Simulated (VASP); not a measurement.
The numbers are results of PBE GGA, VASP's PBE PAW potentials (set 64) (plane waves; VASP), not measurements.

Input for VASP

File POSCAR:
```
AlB2
1.0
  1.4920215401  -2.5842566434   0.0000000000
  1.4920215401   2.5842566434   0.0000000000
  0.0000000000   0.0000000000   3.2512142732
Al B
1 2
Cartesian
  0.0000000000   0.0000000000   0.0000000000
  1.4920215401   0.8614206040   1.6256071366
  1.4920215401  -0.8614206040   1.6256071366
```

KPOINTS:
```
K-points
0
Gamma
  12 12 9
```

INCAR:
```
NELM  =  100   ! most electronic steps
SIGMA  =  0.1
GGA  =  PE   ! PBE
LCHARG  =  .FALSE.
LWAVE  =  .FALSE.
PREC  =  Accurate
SYSTEM  =  AlB2
NSW  =  40
ALGO  =  Normal
LREAL  =  .FALSE.   ! projection in real space or not
EDIFFG  =  -0.02   ! ionic stop
EDIFF  =  1E-6
LASPH  =  .TRUE.   ! aspherical one-centre terms
ENCUT  =  620
ISMEAR  =  1   ! Methfessel-Paxton
PSTRESS  =  100
IBRION  =  2
ISIF  =  3   ! ions, shape and volume
```

POTCAR, in this order: Al B (PBE.64 set). Program: vasp_std.

Energy and stress use the plane-wave basis of the starting cell.

**Question.** Estimate the energy per atom (σ→0), volume per atom, band gap (on the k-mesh).

**Answer.** 
- energy per atom (σ→0): -5.748 eV/atom
- band gap (on the k-mesh): none (metal, semimetal or under 0.01 eV)
- volume per atom: 8.16 Å³/atom

OSZICAR:
```
...
DAV:   5    -0.172440754849E+02    0.78368E-07   -0.31741E-07  1000   0.392E-03
   4 F= -.15716116E+02 E0= -.15715947E+02  d E =-.165172E-03
       N       E                     dE             d eps       ncg     rms          rms(c)
DAV:   1    -0.172444911392E+02   -0.41558E-03   -0.72008E-04  2136   0.236E-01    0.177E-02
DAV:   2    -0.172444742928E+02    0.16846E-04   -0.41823E-05  1928   0.451E-02    0.837E-03
DAV:   3    -0.172444716372E+02    0.26555E-05   -0.13176E-05  1976   0.229E-02    0.256E-03
DAV:   4    -0.172444716544E+02   -0.17207E-07   -0.33623E-07   968   0.527E-03
   5 F= -.15716156E+02 E0= -.15716017E+02  d E =-.205024E-03
```

The compound is AlB2 in the AlB2 type structure. This run relaxes it under an external pressure of 10 GPa. F and E0 in the OSZICAR therefore include the pressure–volume term, while the energy per atom in the answer leaves it out. Symmetry was kept, so distortions that lower it aren't found. The electron count is odd and the run is not spin-polarised, which forces a metal.
